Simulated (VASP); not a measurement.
VASP runs on NiAl (CsCl type) share one base input (PBE GGA, plane waves, VASP's PBE PAW potentials (set 64)) and change the settings named in each case.

**POSCAR**
```
NiAl
1
    2.9478000000     0.0000000000     0.0000000000
    0.0000000000     2.9478000000     0.0000000000
    0.0000000000     0.0000000000     2.9478000000
Al Ni
1 1
Direct
  0.5000000000   0.5000000000   0.5000000000
  0.0000000000   0.0000000000   0.0000000000
```

### KPOINTS
```
Automatic mesh
0
G
11 11 11
0 0 0
```

**INCAR**
```
SYSTEM = NiAl
PREC = Accurate; ENCUT = 400; LREAL = F
LASPH = T
EDIFF = 1E-6; NELM = 100; ALGO = Normal
LMAXMIX = 4
ISMEAR = 1; SIGMA = 0.1
GGA = PE
ISIF = 2
LWAVE = F; LCHARG = F
```

POTCAR, in this order: Al Ni (PBE.64 set). Program: vasp_std.

```
change            pressure (GPa)  electronic steps
----------------  --------------  ----------------
base run                   -7.95                13
ALGO = Fast                -8.41                16
ALGO = VeryFast            -7.79                20
ALGO = All                 -7.93                18
ALGO = Damped              -7.87                25
ALGO = Conjugate           -7.93                18
```

All six runs reach the same free energy, -10.5014 eV. The spread in pressure is leftover self-consistency error at this EDIFF, since the stress converges more slowly than the energy; fully converged, it would not depend on ALGO. The compound is NiAl in the CsCl type structure. The cell was not relaxed at this level. The run is not spin-polarised, so no magnetic state was tried. The electron count is odd and the run is not spin-polarised, which forces a metal.
